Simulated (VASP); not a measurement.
These are PBEsol GGA, VASP's PBE PAW potentials (set 64) (plane waves; VASP) values and carry that method's errors.

VASP input:

### POSCAR
```
K2O
6.3499270
  0.0000000000   0.4999999820   0.4999999820
  0.4999999820   0.0000000000   0.4999999820
  0.4999999820   0.4999999820   0.0000000000
K O
2 1
Cartesian
  0.2499999910   0.2499999910   0.2499999910
  0.7499999730   0.7499999730   0.7499999730
  0.0000000000   0.0000000000   0.0000000000
```

**INCAR**
```
SYSTEM = K2O
PREC = Accurate
ENCUT = 520
EDIFF = 1E-8
NELM = 100
ALGO = Normal
LREAL = .FALSE.
LASPH = .TRUE.
ISMEAR = 0
SIGMA = 0.01
GGA = PS
LWAVE = .FALSE.
LCHARG = .FALSE.
IBRION = 8
NSW = 1
LEPSILON = .TRUE.
```

File KPOINTS:
```
K-points
0
gamma
 7 7 7
0 0 0
```

POTCAR, in this order: K_sv O (PBE.64 set). Program: vasp_std.

Output of the run:

OSZICAR:
```
...
RMM:  12    -0.440070991795E+00    0.73753E-05   -0.68570E-06  3267   0.202E-03    0.243E-04
RMM:  13    -0.440071840265E+00   -0.84847E-06   -0.55078E-06  3114   0.912E-04    0.208E-04
RMM:  14    -0.440072363046E+00   -0.52278E-06   -0.13238E-06  2961   0.448E-04    0.526E-05
RMM:  15    -0.440071571691E+00    0.79136E-06   -0.35795E-07  2736   0.232E-04    0.207E-05
RMM:  16    -0.440071585558E+00   -0.13867E-07   -0.21917E-07  1990   0.121E-04    0.142E-05
RMM:  17    -0.440071570352E+00    0.15205E-07   -0.20866E-07  1498   0.835E-05    0.670E-06
 Linear response to external field, progress :
  Direction:   2
       N       E                     dE             d eps       ncg     rms          rms(c)
RMM:   1    -0.387348642999E+00   -0.38735E+00   -0.14381E+00  2654   0.432E+00
RMM:   2    -0.424254423268E+00   -0.36906E-01   -0.65233E-02  2839   0.118E+00    0.148E+00
RMM:   3    -0.402361099420E+00    0.21893E-01   -0.40921E-02  2113   0.156E+00    0.815E-01
RMM:   4    -0.420074691092E+00   -0.17714E-01   -0.30270E-02  2279   0.135E+00    0.205E-01
RMM:   5    -0.435997176589E+00   -0.15922E-01   -0.70415E-03  2602   0.510E-01    0.509E-02
RMM:   6    -0.437719590829E+00   -0.17224E-02   -0.16202E-03  2906   0.200E-01    0.352E-02
RMM:   7    -0.439918021159E+00   -0.21984E-02   -0.24563E-04  2833   0.855E-02    0.136E-02
RMM:   8    -0.440043097794E+00   -0.12508E-03   -0.66262E-05  3026   0.393E-02    0.622E-03
RMM:   9    -0.440045383099E+00   -0.22853E-05   -0.48398E-05  3166   0.182E-02    0.427E-03
RMM:  10    -0.440077145324E+00   -0.31762E-04   -0.64141E-05  3088   0.883E-03    0.183E-03
RMM:  11    -0.440078767924E+00   -0.16226E-05   -0.27940E-05  3165   0.408E-03    0.543E-04
RMM:  12    -0.440071633679E+00    0.71342E-05   -0.67382E-06  3334   0.197E-03    0.266E-04
RMM:  13    -0.440071782931E+00   -0.14925E-06   -0.80444E-06  3111   0.877E-04    0.258E-04
RMM:  14    -0.440072491834E+00   -0.70890E-06   -0.30472E-06  2973   0.422E-04    0.109E-04
RMM:  15    -0.440071547953E+00    0.94388E-06   -0.10846E-06  2739   0.253E-04    0.995E-05
RMM:  16    -0.440071555780E+00   -0.78275E-08   -0.84266E-07  2223   0.131E-04    0.160E-05
RMM:  17    -0.440071497138E+00    0.58643E-07   -0.16231E-07  1755   0.846E-05    0.118E-05
RMM:  18    -0.440071474707E+00    0.22431E-07   -0.15350E-07  1409   0.681E-05    0.682E-06
 Linear response to external field, progress :
  Direction:   3
       N       E                     dE             d eps       ncg     rms          rms(c)
RMM:   1    -0.387348788876E+00   -0.38735E+00   -0.14381E+00  2652   0.432E+00
RMM:   2    -0.424254637518E+00   -0.36906E-01   -0.65234E-02  2835   0.118E+00    0.148E+00
RMM:   3    -0.402362456364E+00    0.21892E-01   -0.40936E-02  2115   0.156E+00    0.815E-01
RMM:   4    -0.420074792884E+00   -0.17712E-01   -0.30269E-02  2281   0.135E+00    0.205E-01
RMM:   5    -0.435997593542E+00   -0.15923E-01   -0.70386E-03  2603   0.510E-01    0.509E-02
RMM:   6    -0.437720199256E+00   -0.17226E-02   -0.16196E-03  2898   0.200E-01    0.352E-02
RMM:   7    -0.439918643050E+00   -0.21984E-02   -0.24393E-04  2837   0.855E-02    0.136E-02
RMM:   8    -0.440043309302E+00   -0.12467E-03   -0.92873E-05  3019   0.393E-02    0.621E-03
RMM:   9    -0.440045691684E+00   -0.23824E-05   -0.47000E-05  3164   0.182E-02    0.428E-03
RMM:  10    -0.440076691397E+00   -0.31000E-04    0.14441E-05  3096   0.880E-03    0.188E-03
RMM:  11    -0.440078906261E+00   -0.22149E-05    0.86055E-07  3153   0.406E-03    0.536E-04
RMM:  12    -0.440072291998E+00    0.66143E-05    0.50687E-06  3327   0.195E-03    0.261E-04
RMM:  13    -0.440072050752E+00    0.24125E-06    0.45602E-07  3114   0.883E-04    0.250E-04
RMM:  14    -0.440072667913E+00   -0.61716E-06    0.35475E-07  2980   0.413E-04    0.130E-04
RMM:  15    -0.440071574763E+00    0.10931E-05   -0.71857E-08  2651   0.265E-04    0.111E-04
RMM:  16    -0.440071575324E+00   -0.56037E-09   -0.14485E-07  2221   0.135E-04    0.152E-05
RMM:  17    -0.440071456300E+00    0.11902E-06    0.51858E-08  1740   0.855E-05    0.119E-05
RMM:  18    -0.440071430374E+00    0.25926E-07   -0.35112E-09  1386   0.685E-05    0.648E-06
 Linear response DOF=           2
 Linear response progress:
  Degree of freedom:   1/  2
       N       E                     dE             d eps       ncg     rms          rms(c)
RMM:   1    -0.308455674357E+00   -0.30846E+00    0.28939E-01  3254   0.474E+00
RMM:   2    -0.310342693364E+00   -0.18870E-02   -0.32781E-02  3876   0.120E+00    0.968E-02
RMM:   3    -0.312276541610E+00   -0.19338E-02   -0.48839E-03  4543   0.396E-01    0.547E-02
RMM:   4    -0.312504506017E+00   -0.22796E-03   -0.39598E-04  4635   0.990E-02    0.310E-02
RMM:   5    -0.312545612806E+00   -0.41107E-04   -0.87541E-05  4717   0.468E-02    0.421E-03
RMM:   6    -0.312548547291E+00   -0.29345E-05   -0.19100E-05  5127   0.194E-02    0.397E-03
RMM:   7    -0.312544653497E+00    0.38938E-05   -0.37771E-06  4884   0.835E-03    0.247E-03
RMM:   8    -0.312534137158E+00    0.10516E-04   -0.85131E-06  4673   0.493E-03    0.111E-03
RMM:   9    -0.312536437942E+00   -0.23008E-05   -0.10378E-06  5074   0.246E-03    0.205E-04
RMM:  10    -0.312536922269E+00   -0.48433E-06    0.88484E-08  5361   0.115E-03    0.278E-04
RMM:  11    -0.312536657336E+00    0.26493E-06   -0.89274E-07  5066   0.573E-04    0.146E-04
RMM:  12    -0.312536440979E+00    0.21636E-06   -0.17352E-07  5112   0.348E-04    0.290E-05
RMM:  13    -0.312536484043E+00   -0.43064E-07   -0.37894E-08  5334   0.203E-04    0.203E-05
RMM:  14    -0.312536509087E+00   -0.25044E-07   -0.26962E-08  5090   0.128E-04    0.797E-06
RMM:  15    -0.312536495580E+00    0.13507E-07   -0.28695E-08  5252   0.833E-05    0.565E-06
RMM:  16    -0.312536472979E+00    0.22601E-07   -0.17072E-08  5074   0.548E-05    0.298E-06
RMM:  17    -0.312536487611E+00   -0.14632E-07   -0.12537E-08  4918   0.391E-05    0.504E-06
RMM:  18    -0.312536484445E+00    0.31660E-08   -0.26900E-09  4667   0.279E-05    0.236E-06
 Linear response progress:
  Degree of freedom:   2/  2
       N       E                     dE             d eps       ncg     rms          rms(c)
RMM:   1    -0.369659127588E+00   -0.36966E+00    0.25296E-01  2303   0.315E+00
RMM:   2    -0.363774216775E+00    0.58849E-02   -0.12049E-02  2148   0.480E-01    0.125E-01
RMM:   3    -0.364833072209E+00   -0.10589E-02   -0.17509E-03  2306   0.157E-01    0.895E-02
RMM:   4    -0.366121977620E+00   -0.12889E-02   -0.63487E-04  2105   0.148E-01    0.150E-02
RMM:   5    -0.365977526350E+00    0.14445E-03   -0.94314E-05  2722   0.392E-02    0.860E-03
RMM:   6    -0.365922740107E+00    0.54786E-04   -0.11927E-05  2584   0.175E-02    0.233E-03
RMM:   7    -0.365940936928E+00   -0.18197E-04   -0.21651E-06  2910   0.693E-03    0.131E-03
RMM:   8    -0.365932247596E+00    0.86893E-05   -0.67020E-07  2885   0.281E-03    0.450E-04
RMM:   9    -0.365931547748E+00    0.69985E-06    0.13198E-07  3058   0.113E-03    0.349E-04
RMM:  10    -0.365930694550E+00    0.85320E-06   -0.25528E-08  2871   0.552E-04    0.130E-04
RMM:  11    -0.365930353436E+00    0.34111E-06    0.22295E-08  3056   0.275E-04    0.442E-05
RMM:  12    -0.365930429173E+00   -0.75737E-07   -0.12807E-07  3079   0.122E-04    0.952E-06
RMM:  13    -0.365930400964E+00    0.28210E-07   -0.32094E-08  3267   0.551E-05    0.514E-06
RMM:  14    -0.365930411488E+00   -0.10524E-07   -0.35707E-08  3092   0.239E-05    0.268E-06
RMM:  15    -0.365930386992E+00    0.24496E-07    0.16823E-08  3043   0.132E-05    0.128E-06
RMM:  16    -0.365930393116E+00   -0.61234E-08   -0.29141E-09  2891   0.775E-06    0.853E-07
 Linear response finished
```

OUTCAR:
```
------------------------ aborting loop because EDIFF is reached ----------------------------------------

 HEAD OF MICROSCOPIC STATIC DIELECTRIC TENSOR (INDEPENDENT PARTICLE, excluding Hartree and local field effects)
 ------------------------------------------------------
           3.457714    -0.000000     0.000000
          -0.000000     3.457714     0.000000
          -0.000000    -0.000000     3.457714
 ------------------------------------------------------

 MACROSCOPIC STATIC DIELECTRIC TENSOR (including local field effects in DFT)
 ------------------------------------------------------
           3.205386     0.000000     0.000000
           0.000000     3.205386    -0.000000
           0.000000     0.000000     3.205386
 ------------------------------------------------------

 PIEZOELECTRIC TENSOR (including local field effects)  for field in x, y, z        (e  Angst)
          XX          YY          ZZ          XY          YZ          ZX
  --------------------------------------------------------------------------------
  x     0.00000     0.00000     0.00000     0.00000     0.00000     0.00000
  y     0.00000     0.00000     0.00000     0.00000     0.00000     0.00000
  z     0.00000     0.00000     0.00000     0.00000     0.00000     0.00000

 PIEZOELECTRIC TENSOR (including local field effects)  for field in x, y, z        (C/m^2)
          XX          YY          ZZ          XY          YZ          ZX
  --------------------------------------------------------------------------------
  x     0.00000     0.00000     0.00000     0.00000     0.00000     0.00000
  y     0.00000     0.00000     0.00000     0.00000     0.00000     0.00000
  z     0.00000     0.00000     0.00000     0.00000     0.00000     0.00000

 BORN EFFECTIVE CHARGES (including local field effects) (in |e|, cummulative output)
 ---------------------------------------------------------------------------------
 ion    1
    1     1.00028     0.00000     0.00000
    2     0.00000     1.00028     0.00000
    3     0.00000     0.00000     1.00028
 ion    2
    1     1.00028     0.00000     0.00000
    2     0.00000     1.00028     0.00000
    3     0.00000     0.00000     1.00028
 ion    3
    1    -2.00056     0.00000     0.00000
    2     0.00000    -2.00056     0.00000
    3    -0.00000    -0.00000    -2.00056

   1 f  =    6.191128 THz    38.900006 2PiTHz  206.513810 cm-1    25.604438 meV
             X         Y         Z           dx          dy          dz
      1.587482  1.587482  1.587482    -0.205212    0.205212   -0.000000
      4.762445  4.762445  4.762445    -0.205212    0.205212    0.000000
      0.000000  0.000000  0.000000     0.644807   -0.644807   -0.000000

   2 f  =    6.191128 THz    38.900006 2PiTHz  206.513810 cm-1    25.604438 meV
             X         Y         Z           dx          dy          dz
      1.587482  1.587482  1.587482    -0.000000    0.000000   -0.290214
      4.762445  4.762445  4.762445    -0.000000    0.000000   -0.290214
      0.000000  0.000000  0.000000     0.000000   -0.000000    0.911894

   3 f  =    6.191128 THz    38.900006 2PiTHz  206.513810 cm-1    25.604438 meV
             X         Y         Z           dx          dy          dz
      1.587482  1.587482  1.587482    -0.205212   -0.205212   -0.000000
      4.762445  4.762445  4.762445    -0.205212   -0.205212   -0.000000
      0.000000  0.000000  0.000000     0.644807    0.644807    0.000000

   4 f  =    4.660551 THz    29.283103 2PiTHz  155.459234 cm-1    19.274480 meV
             X         Y         Z           dx          dy          dz
      1.587482  1.587482  1.587482     0.699624   -0.087503   -0.053560
      4.762445  4.762445  4.762445    -0.699624    0.087503    0.053560
      0.000000  0.000000  0.000000     0.000000   -0.000000    0.000000

   5 f  =    4.660551 THz    29.283103 2PiTHz  155.459234 cm-1    19.274480 meV
             X         Y         Z           dx          dy          dz
      1.587482  1.587482  1.587482    -0.094574   -0.693154   -0.102924
      4.762445  4.762445  4.762445     0.094574    0.693154    0.102924
      0.000000  0.000000  0.000000    -0.000000   -0.000000   -0.000000

   6 f  =    4.660551 THz    29.283103 2PiTHz  155.459234 cm-1    19.274480 meV
             X         Y         Z           dx          dy          dz
      1.587482  1.587482  1.587482    -0.039767    0.108998   -0.697523
      4.762445  4.762445  4.762445     0.039767   -0.108998    0.697523
      0.000000  0.000000  0.000000     0.000000    0.000000    0.000000

   7 f/i=    0.011644 THz     0.073160 2PiTHz    0.388394 cm-1     0.048155 meV
             X         Y         Z           dx          dy          dz
      1.587482  1.587482  1.587482    -0.015874   -0.094457   -0.637653
      4.762445  4.762445  4.762445    -0.015874   -0.094457   -0.637653
      0.000000  0.000000  0.000000    -0.010104   -0.060123   -0.405871

   8 f/i=    0.011644 THz     0.073160 2PiTHz    0.388394 cm-1     0.048155 meV
             X         Y         Z           dx          dy          dz
      1.587482  1.587482  1.587482    -0.628980    0.141882   -0.005359
      4.762445  4.762445  4.762445    -0.628980    0.141882   -0.005359
      0.000000  0.000000  0.000000    -0.400351    0.090309   -0.003411

   9 f/i=    0.011644 THz     0.073160 2PiTHz    0.388394 cm-1     0.048155 meV
             X         Y         Z           dx          dy          dz
      1.587482  1.587482  1.587482    -0.141093   -0.621871    0.095632
      4.762445  4.762445  4.762445    -0.141093   -0.621871    0.095632
      0.000000  0.000000  0.000000    -0.089807   -0.395826    0.060870

 MACROSCOPIC STATIC DIELECTRIC TENSOR IONIC CONTRIBUTION
 ------------------------------------------------------
           5.440305     0.000000    -0.000000
           0.000000     5.440305     0.000000
          -0.000000     0.000000     5.440305
 ------------------------------------------------------

 ELASTIC MODULI CONTR FROM IONIC RELAXATION (kBar)
 Direction    XX          YY          ZZ          XY          YZ          ZX
 --------------------------------------------------------------------------------
 XX          -0.0000     -0.0000      0.0000      0.0000      0.0000     -0.0000
...
```
(Selected blocks of OUTCAR.)

The dielectric response may not be converged in the k-mesh; for small gaps it tends to come out too large.

The compound is K2O in the antifluorite structure. It was relaxed first.
